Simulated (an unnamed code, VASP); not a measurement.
## ZrSeS: VASP beside the unnamed code

Wanted: the spread between two codes on one cell, functional and k mesh. The structure shown is the end of the unnamed-code relaxation below.

Program: the unnamed code. Level of theory: plane waves, with VASP 6.6.1 beside it; LDA. Results are calculated unless marked as measured.

### Step 1. Starting point

The cell holds 3 atoms: 1 Zr, 1 S and 1 Se. Cell: a = 3.657 Å, b = 3.657 Å, c = 30.000 Å, α = 90.0°, β = 90.0°, γ = 120.0°. Vacuum lies along c.

### Step 2. The unnamed code: relaxation, LDA

The unnamed code runs on its default PAW (the set named soft_2) files.

This run makes the geometry at which the two programs are then compared.

input.yaml

```yaml
crystal:
  lattice:
    - [3.6571095058, 0.0, 0.0]
    - [-1.8285547529, 3.1671497364, 0.0]
    - [0.0, 0.0, 30.0]
  atoms:
    - { symbol: Zr, position: [0.0, 0.0, 0.3348910142] }
    - { symbol: S, position: [0.3333333333, 0.6666666667, 0.3809719818] }
    - { symbol: Se, position: [0.6666666667, 0.3333333333, 0.2808036707] }
  periodic: [true, true, false]
kpoints:
  mp_grid: { grid: [9, 9, 1] }
hamiltonian:
  xc: lda
scf:
  occupations: { method: fixed }
output:
  forces: true
  stress: true
  eigenvalues: true
  write_density: true
  write_potential: true
  elf: true
  volumetric_format: npy
relax:
  adjacent_minimum: "off"
  f_tol: 0.001
  max_steps: 60
  cell: { stress_2d_tol: 0.002 }
```

The run is started by

```
$ dft run input.yaml --threads 2 --pin off --max-ram 5120MiB --backend cpu --events-out ev --progress --plain --runs-dir out
```

Numbers of over 12 decimals in the logs are rounded to 6 here.

The log of the run:

```text
Engine: dft, aarch64-unknown-linux-gnu
Pseudopotentials: kind: paw
Pseudopotential: Zr, paw, valence charge 12, recommended cutoff 420 eV (normal), Zr.paw
Pseudopotential: S, paw, valence charge 6, recommended cutoff 420 eV (normal), S.paw
Pseudopotential: Se, paw, valence charge 16, recommended cutoff 420 eV (normal), Se.paw
Functional definition: SPW92
  exchange = slater_x
  correlation = pw_c
Crystal: 3 atoms, lattice volume = 347.478 Å³
Basis set: ecut = 420 eV, 6701 PW (Γ)
Bands: 21, of which v1, the nominal top of the filled ones, is band 17 counted from 1 (16 counted from 0)
Symmetry: 6 space group operations
Space group: P3m1 (ITA 156), of the structure as read, at distance tolerance 7.0e-5 Å
k-points: 12 of 81 (time reversal used)
Non-local potential: Zr, projectors of the file, l = 0: 3, l = 1: 2, l = 2: 2, l = 3: 2
Non-local potential: S, projectors of the file, l = 0: 2, l = 1: 2, l = 2: 2
Non-local potential: Se, projectors of the file, l = 0: 2, l = 1: 2, l = 2: 3, l = 3: 1
PAW form: soft (Blöchl's): semilocal exchange-correlation on the pseudo side does not see the compensation charge
PAW frozen core: Zr, regenerated for the run's functional, and the local potential with it (the file was generated under x = pbe(κ = 0.804, μ = 0.219515), c = pbe(β = 0.066725))
PAW frozen core: S, regenerated for the run's functional, and the local potential with it (the file was generated under x = pbe(κ = 0.804, μ = 0.219515), c = pbe(β = 0.066725))
PAW frozen core: Se, regenerated for the run's functional, and the local potential with it (the file was generated under x = pbe(κ = 0.804, μ = 0.219515), c = pbe(β = 0.066725))
PAW one-centre angular grid: Zr, 590 points (default); XC on 64 Gauss nodes
PAW one-centre angular grid: S, 110 points (default); XC on 64 Gauss nodes
PAW one-centre angular grid: Se, 590 points (default); XC on 64 Gauss nodes
Initial density: superposition of atomic densities (neutral atoms: chi_scale 0, normalization atom), corrected by the library's trained network
Initial wavefunctions: pseudopotential atomic-orbital guess
Functional: x = slater, c = lda
SCF iter   1: F=—  HF=-10334.507288 eV  |F-HF|=—  |Δ(HF+E_count)|=         —  Δρ=2.90e-3  dr2=7.82e-2  ethr=1.77e-3  ⟨swp⟩=6.8  Hψ=1353  notcnv=0  defer=22
preconditioner: auto → none  [insulator: Δε(μ)=0.527 eV  Ē_g=7.666 eV  n_scr=16 (ndim 8)  ℏωp=8.0 eV  f_vac=0.775  ε∞_Penn≈2.1]
SCF iter   2: F=—  HF=-10334.575197 eV  |F-HF|=—  |Δ(HF+E_count)|=   6.79e-2  Δρ=4.24e-3  dr2=7.37e-1  ethr=2.30e-4  ⟨swp⟩=4.8  Hψ=611  notcnv=0  defer=24  recentre
SCF iter   3: F=—  HF=-10334.499405 eV  |F-HF|=—  |Δ(HF+E_count)|=   7.58e-2  Δρ=1.80e-3  dr2=2.46e-2  ethr=2.30e-4  ⟨swp⟩=4.1  Hψ=494  notcnv=0  defer=24
SCF iter   4: F=—  HF=-10334.496936 eV  |F-HF|=—  |Δ(HF+E_count)|=   2.47e-3  Δρ=9.44e-4  dr2=1.42e-3  ethr=7.24e-5  ⟨swp⟩=2.6  Hψ=443  notcnv=0  defer=24
SCF iter   5: F=—  HF=-10334.497115 eV  |F-HF|=—  |Δ(HF+E_count)|=   1.79e-4  Δρ=1.98e-4  dr2=8.17e-5  ethr=4.18e-6  ⟨swp⟩=3.8  Hψ=559  notcnv=0  defer=24
SCF iter   6: F=—  HF=-10334.497256 eV  |F-HF|=—  |Δ(HF+E_count)|=   1.41e-4  Δρ=3.84e-5  dr2=4.31e-6  ethr=2.40e-7  ⟨swp⟩=3.2  Hψ=438  notcnv=0  defer=24
SCF iter   7: F=—  HF=-10334.497259 eV  |F-HF|=—  |Δ(HF+E_count)|=   3.60e-6  Δρ=1.06e-5  dr2=6.48e-7  ethr=1.27e-8  ⟨swp⟩=3.2  Hψ=519  notcnv=0  defer=24
SCF iter   8: F=-10334.497260 eV  HF=-10334.497260 eV  |F-HF|=5.25e-8  |Δ(HF+E_count)|=   1.19e-7  Δρ=4.21e-6  dr2=3.04e-8  ethr=2.94e-10  ⟨swp⟩=25.6  Hψ=3052  notcnv=0
SCF 1 converged in 8 iterations: F = -10334.497260 eV  dr2 = 3.04e-8
  greatest PAW one-centre occupation: 1.000 electrons in one spin orbital (limit 2), on the Se atom at site 2 (counted from 0), in its partial waves of l = 2
relax step   1: F+E_penalty+E_count = -10334.49725962 eV  Δ(F+E_penalty+E_count) = +0.000e0 eV  max|allowed force component| = 1.347e-3 eV/Å  Δτ_max = 0.0000 Å  P = +0.006 N/m  Ω = 347.478 Å³  fix = [c, alpha, beta]  reactions: c +0.000 N/m  (8 SCF iters, dr2 threshold 1.00e-7 eV, accepted)
[...]
relax step   3: F+E_penalty+E_count = -10334.49725860 eV  Δ(F+E_penalty+E_count) = +3.181e-8 eV  max|allowed force component| = 4.625e-4 eV/Å  Δτ_max = 0.0002 Å  P = -0.000 N/m  Ω = 347.519 Å³  energy of the carried Pulay correction = -1.265e-6 eV  fix = [c, alpha, beta]  reactions: c -0.000 N/m  (6 SCF iters, dr2 threshold 2.74e-10 eV, accepted)
[...]
relax step   4: F+E_penalty+E_count = -10334.49726062 eV  Δ(F+E_penalty+E_count) = -2.021e-6 eV  max|allowed force component| = 4.627e-4 eV/Å  Δτ_max = 0.0000 Å  P = -0.000 N/m  Ω = 347.519 Å³  fix = [c, alpha, beta]  reactions: c -0.000 N/m  stress off target by 2.17e-5 N/m on what of the cell is left free  SCF on the basis re-selected at this cell (its energy is not comparable with the rows above)  (9 SCF iters)
basis re-selected at this cell: Δ(F+E_penalty+E_count) = -2.021e-6 eV, ΔP = -0.000 N/m vs the last step (what re-selecting the basis moved, of the pressure what is left beyond the Pulay correction that the steps carried, after the strain that the cell walked since its last selection, with what the two solves' SCF thresholds leave and, on support functions, any second-order correction that the steps lacked; it is no m [...]
WARN: The output density's exchange-correlation potential varies sharply where the density is thin. Do not read a vacuum level from v_tot or v_xc, or from such a field of the output density. On a cell that repeats whose density bears no net charge and no dipole along the vacuum's axis use v_es (v_loc + v_h of the components); under efield.dipole_correction with no amplitude use v_es + v_field, which holds any externa [...]
SCF converged after 9 iterations
Free energy (F): -10334.497261 eV
Harris-Foulkes:  -10334.497261 eV  (|F-HF|=2.18e-11)
Internal energy: -10334.497261 eV  (E = F + TS)
E sigma→0 (E₀):  -10334.497261 eV
Fermi energy:    -5.910529 eV
--- Per-component energies (eV) ---
  E_band       = -1010.508986
  E_kinetic    = 561.813822
  E_local      = -58077.012162  (includes V_loc(G=0)·N_el)
  E_nonlocal   = -477.869714
  E_hartree    = 28617.554891
  E_xc         = -361.660468
  E_vxc        = -378.511808  (∫ρ·V_xc dr)
  E_paw        = -5243.977722  (= ΣΔE_a)
  E_vpaw       = 125.961670  (= ΣTr[D̂ρ^β])
  E_aug_tail   = -0.000574  (compensation charges beyond the density's cutoff)
  E_ewald      = 24643.913706
  E_core_change = 2.740961  (= ΣΔE_core)
  E_smearing   = -0.000000  (= −TS)
  E_closure    = -0.000000  (closes the sum)
  Σ components = -10334.497261   (vs F -10334.497261, Δ=0.00e0)
--- Forces (eV/Å), atoms counted from 1 ---
  atom   1  Zr     0.00000000     0.00000000    -0.00004266
  atom   2  S      0.00000000     0.00000000     0.00070760
  atom   3  Se    -0.00000000     0.00000000     0.00006971
  max |Σ_I F_I| component: 7.35e-4 eV/Å
--- 2D stress c σ (N/m, compression-positive) ---
       -0.000022       0.000000      -0.000000
        0.000000      -0.000022      -0.000000
       -0.000000      -0.000000      -0.000000
  P = ½ c Tr σ = -0.0000 N/m
--- Band table (eV; the first three rows and the last of 12) ---
  k-point 0: bands = [... 13 lower, -8.9110, -7.2458, -5.9105, -5.9105, -4.7679, -4.7679, -3.9696, -1.1016]
  k-point 1: bands = [... 13 lower, -8.8436, -7.0389, -6.7581, -6.3281, -4.6869, -4.2837, -3.7245, -1.7103]
  k-point 2: bands = [... 13 lower, -8.7196, -8.2828, -6.8160, -6.7273, -4.9393, -3.6434, -3.3484, -1.9510]
  k-point 11: bands = [... 13 lower, -9.5044, -8.2696, -8.0506, -7.9808, -3.9734, -3.4266, -3.1823, -1.1654]
--- Relaxed structure (3 steps of the walk, 3 accepted, 1 SCFs on fresh bases) ---
  F+E_penalty+E_count = -10334.49726062 eV   max|allowed force component| = 4.627e-4 eV/Å   (the final SCF, on the basis selected at the relaxed cell)
  cell:  # Å, volume = 347.5192 Å³
    - [3.657324, 0.0, 0]
    - [-1.828662, 3.167336, 0]
    - [0, 0, 30.0]
  atoms:
    - { symbol: Zr, position: [0, 0, 0.334893] }
    - { symbol: S, position: [0.333333, 0.666667, 0.380968] }
    - { symbol: Se, position: [0.666667, 0.333333, 0.280805] }
```

Elapsed: 25 s, on 2 threads of Arm Neoverse V1, shared host; peak memory 0.52 GiB.

Reading the cycles: dr2 is the Hartree energy of the density residual (eV), the measure of convergence; HF is the Harris–Foulkes estimate of the energy, which meets the free energy F at convergence.

### Step 3. VASP: single point, LDA

The same cell, functional (in two slightly different forms) and mesh now go to VASP, with its own data sets.

Lines of VASP's logs that name or quote its potential files are left out.

INCAR

```
SYSTEM = ZrSeS
PREC = Accurate
ENCUT = 400
EDIFF = 1E-06
NELM = 120
ISMEAR = 0
SIGMA = 0.01
LREAL = .FALSE.
ALGO = Normal
GGA = CA
NBANDS = 18
LASPH = .TRUE.
LORBIT = 11
LWAVE = .FALSE.
LCHARG = .FALSE.
ISIF = 2
LDIPOL = .TRUE.
IDIPOL = 3
DIPOL = 0.5 0.5 0.332
LVHAR = .TRUE.
GGA_COMPAT = .FALSE.
EFERMI = MIDGAP
NELMDL = -8
KPAR = 2
```

POSCAR

```
ZrSeS
1.0
    3.6573243547      0.0000000000      0.0000000000
   -1.8286621774      3.1673358011      0.0000000000
    0.0000000000      0.0000000000     30.0000000000
Zr S Se
1 1 1
Direct
    0.0000000000      0.0000000000      0.3348934901
    0.3333333333      0.6666666667      0.3809683633
    0.6666666667      0.3333333333      0.2808048133
```

KPOINTS

```
Automatic mesh
0
Gamma
9 9 1
0 0 0
```

The projector-augmented-wave data sets are Zr_sv, S and Se (LDA family, release 64).

The run is started by

```
$ mpirun -np 2 vasp_std
```

The log of the run:

```text
[banner, memory and clock lines left out]
running    2 mpi-ranks, on    1 nodes
 distrk:  each k-point on    1 cores,    2 groups
 distr:  one band on    1 cores,    1 groups

 POSCAR found type information on POSCAR ZrS Se
 POSCAR found :  3 types and       3 ions
 LDA part: xc-table for (Slater(with rela. corr.)+CA(PZ))
 , standard interpolation
 POSCAR, INCAR and KPOINTS ok, starting setup
 FFT: planning ... GRIDC
 FFT: planning ... GRID_SOFT
 FFT: planning ... GRID
 WAVECAR not read
 entering main loop
       N       E                     dE             d eps       ncg     rms          rms(c)
DAV:   1     0.166968359155E+03    0.16697E+03   -0.89901E+03   552   0.798E+02
DAV:   2    -0.260966391739E+01   -0.16958E+03   -0.16476E+03   606   0.207E+02
DAV:   3    -0.234648268271E+02   -0.20855E+02   -0.20809E+02   780   0.686E+01
DAV:   4    -0.241167231887E+02   -0.65190E+00   -0.65078E+00   648   0.111E+01
DAV:   5    -0.241488031461E+02   -0.32080E-01   -0.32065E-01   696   0.212E+00
DAV:   6    -0.241492398492E+02   -0.43670E-03   -0.43667E-03   622   0.289E-01
DAV:   7    -0.241492550348E+02   -0.15186E-04   -0.15185E-04   680   0.405E-02
DAV:   8    -0.241492553827E+02   -0.34797E-06   -0.34802E-06   592   0.715E-03    0.161E+01
DAV:   9    -0.224764274040E+02    0.16728E+01   -0.58106E+00   476   0.133E+01    0.723E+00
DAV:  10    -0.223750846696E+02    0.10134E+00   -0.64994E-01   618   0.425E+00    0.262E+00
DAV:  11    -0.223691740187E+02    0.59107E-02   -0.82812E-02   592   0.162E+00    0.681E-01
DAV:  12    -0.223669278316E+02    0.22462E-02   -0.10559E-02   580   0.732E-01    0.263E-01
DAV:  13    -0.223666729695E+02    0.25486E-03   -0.14411E-03   584   0.240E-01    0.120E-01
DAV:  14    -0.223666733658E+02   -0.39636E-06   -0.29114E-04   620   0.968E-02    0.428E-02
[...]
DAV:  20    -0.223677962734E+02   -0.23871E-04   -0.38545E-07   472   0.308E-03    0.182E-03
DAV:  21    -0.223678503289E+02   -0.54056E-04   -0.42332E-06   494   0.545E-03    0.171E-03
DAV:  22    -0.223678600227E+02   -0.96938E-05   -0.22395E-07   462   0.171E-03    0.127E-03
DAV:  23    -0.223678722595E+02   -0.12237E-04   -0.53448E-07   428   0.194E-03    0.958E-04
DAV:  24    -0.223678743854E+02   -0.21259E-05   -0.37329E-08   432   0.736E-04    0.414E-04
DAV:  25    -0.223678778868E+02   -0.35015E-05   -0.10373E-07   412   0.868E-04    0.196E-04
DAV:  26    -0.223678792218E+02   -0.13349E-05   -0.26567E-08   402   0.488E-04    0.113E-04
DAV:  27    -0.223678797251E+02   -0.50337E-06   -0.38809E-09   392   0.225E-04
   1 F= -.22367880E+02 E0= -.22367880E+02  d E =0.000000E+00
```

OUTCAR, selected parts (step 3):

```text
ion  position               nearest neighbor table
   1  0.000  0.000  0.335-   2 2.52   2 2.52   2 2.52   3 2.66   3 2.66   3 2.66
   2  0.333  0.667  0.381-   1 2.52   1 2.52   1 2.52
   3  0.667  0.333  0.281-   1 2.66   1 2.66   1 2.66

  LATTYP: Found a hexagonal cell.
 ALAT       =     3.6573243547
 C/A-ratio  =     8.2027179136

 Subroutine GETGRP returns: Found  6 space group operations
 (whereof  6 operations were pure point group operations)

The static configuration has the point symmetry C_3v.

 Found     12 irreducible k-points:

   k-points           NKPTS =     12   k-points in BZ     NKDIM =     12   number of bands    NBANDS=     18

   dimension x,y,z NGX =    24 NGY =   24 NGZ =  196
   dimension x,y,z NGXF=    48 NGYF=   48 NGZF=  392

   ENCUT  =  400.0 eV  29.40 Ry    5.42 a.u.   5.96  5.96 48.92*2*pi/ulx,y,z

   NELECT =      24.0000    total number of electrons

 k-points in reciprocal lattice and weights: Automatic mesh
   0.00000000  0.00000000  0.00000000       0.012
   0.11111111  0.00000000  0.00000000       0.074
   0.22222222 -0.00000000  0.00000000       0.074
   0.33333333 -0.00000000  0.00000000       0.074
   0.44444444 -0.00000000  0.00000000       0.074
   0.11111111  0.11111111  0.00000000       0.074
   0.22222222  0.11111111  0.00000000       0.148
   0.33333333  0.11111111  0.00000000       0.148
   0.44444444  0.11111111  0.00000000       0.074
   0.22222222  0.22222222  0.00000000       0.074
   0.33333333  0.22222222  0.00000000       0.148
   0.33333333  0.33333333  0.00000000       0.025

 dipolmoment           0.000000      0.000000     -0.005130 electrons x Angstroem

 average (electrostatic) potential at core
       1 -87.5184       2 -95.1723       3 -67.2348

 E-fermi :  -3.4888

 k-point     1 :       0.0000    0.0000    0.0000
  band No.  band energies     occupation
    ...
      8      -6.7539      2.00000
      9      -6.7539      2.00000
     10      -5.0859      2.00000
     11      -3.7502      2.00000
     12      -3.7502      2.00000
     13      -2.6134      0.00000
     14      -2.6134      0.00000
     15      -1.8133      0.00000
     16       1.0710      0.00000
     17       1.1289      0.00000
    ...

 k-point     2 :       0.1111    0.0000    0.0000
  band No.  band energies     occupation
    ...
      8      -7.0535      2.00000
      9      -6.6863      2.00000
     10      -4.8813      2.00000
     11      -4.5959      2.00000
     12      -4.1697      2.00000
     13      -2.5307      0.00000
     14      -2.1270      0.00000
     15      -1.5684      0.00000
     16       0.4543      0.00000
     17       1.0409      0.00000
    ...

 k-point     3 :       0.2222   -0.0000    0.0000
  band No.  band energies     occupation
    ...
      8      -7.3414      2.00000
      9      -6.5618      2.00000
     10      -6.1255      2.00000
     11      -4.6581      2.00000
     12      -4.5657      2.00000
     13      -2.7835      0.00000
     14      -1.4855      0.00000
     15      -1.1913      0.00000
     16       0.2134      0.00000
     17       1.0142      0.00000
    ...

  Total        0.0481804      0.0481804      0.0521381     -0.0000000      0.0000000     -0.0000000
  in kB        0.2221274      0.2221274      0.2403736     -0.0000000      0.0000000     -0.0000000
  external PRESSURE =       0.2282095 kB  Pullay stress =       0.0000000 kB

  energy-cutoff  :      400.00
  volume of cell :      347.52
      direct lattice vectors                 reciprocal lattice vectors
     3.657324355  0.000000000  0.000000000     0.273423930  0.157861380  0.000000000
    -1.828662177  3.167335801  0.000000000     0.000000000  0.315722760  0.000000000
     0.000000000  0.000000000 30.000000000     0.000000000  0.000000000  0.033333333

 POSITION                                       TOTAL-FORCE (eV/Angst)
 -----------------------------------------------------------------------------------
      0.00000      0.00000     10.04680         0.000000      0.000000      0.014523
     -0.00000      2.11156     11.42905        -0.000000     -0.000000      0.023855
      1.82866      1.05578      8.42414         0.000000     -0.000000     -0.038378
 -----------------------------------------------------------------------------------
    total drift:                                0.000000     -0.000000     -0.000065

  FREE ENERGIE OF THE ION-ELECTRON SYSTEM (eV)
  ---------------------------------------------------
  free  energy   TOTEN  =       -22.3678797251 eV

  energy  without entropy=      -22.3678797251  energy(sigma->0) =      -22.36787973

 vacuum level on the upper side and lower side of the slab         2.121         2.202

 total charge
# of ion       s       p       d       tot
------------------------------------------
    1        2.180   6.023   1.526   9.730
    2        1.343   2.418   0.000   3.761
    3        1.469   2.407   0.030   3.906
--------------------------------------------------
tot          4.992  10.849   1.557  17.397

[... 3 further parts left out ...]
```

The run ends at a pressure of 0.02 GPa, with forces up to 0.038 eV/Å.

### Step 4. Side by side

Known differences besides the potentials themselves: the two LDA forms differ slightly; fixed occupations in the unnamed code, narrow Gaussian smearing in VASP; the unnamed code cuts the interaction across the vacuum, VASP repeats the sheet with a dipole correction (LDIPOL); the data sets hold 34 valence electrons in the unnamed code (on its default PAW (the set named soft_2) files) and 24 in VASP; the cutoff is 420 eV in the unnamed code and 400 eV in VASP; VASP's log shows a relativistic correction to its local exchange, the unnamed code's none. Total energies have different zeros and are not compared.

The two programs side by side:

```tsv
quantity	unnamed code	VASP	difference
gap on the k mesh (eV)	0.529	0.523	+0.006
```

The largest component of a force difference here is 38 meV/Å. A gap on the mesh is an upper bound, since the band edges may lie between its points. Where the cell holds vacuum, a pressure given here is an average over it and none of the material.

### Step 5. Other set-ups

Further runs change the set-up of one program: the unnamed code's method, potentials or start, or VASP's data sets, cutoff or form of LDA. The table gives the unnamed code less VASP for each quantity, since a change that brings one quantity closer may part another.

```tsv
run	r.m.s. force difference (meV/Å)	gap on the k mesh (eV)
as above	16	0.0059
VASP with the data sets Zr_sv, S and Se_sv_GW and a cutoff of 620 eV	9.7	0.0050
```

### Step 6. What came out

| Quantity | Value |
| --- | --- |
| r.m.s. force difference (single point, LDA) | 16 meV/Å |

In words: The r.m.s. force difference is 16 meV/Å (single point, LDA), beyond the 12 meV/Å picked in this series as the mark of a large difference. The data sets hold unlike numbers of valence electrons (34 in the unnamed code and 24 in VASP), so part of the differences may come from the potentials. Single point, LDA, VASP with the data sets Zr_sv, S and Se_sv_GW and a cutoff of 620 eV: r.m.s. force difference goes from 16 to 9.7 meV/Å. Such differences can come from data sets, numerical settings and the points named under the comparisons, not from the functional's error against experiment.

[Lines on the potential files, build, host, timing and source positions are cut from VASP's logs without a mark.]

[Logs are printed without paths, hosts, clocks, repeated set-up lines and the standing remarks that a program may print on its own settings, such as how far it seeks lower states.]

[Hosts, paths, dates, database ids (printed as entryN), source tags and the programs' standing remarks are cut or masked in the printed files.]

[VASP runs that did not converge can be left out without a line of their own.]
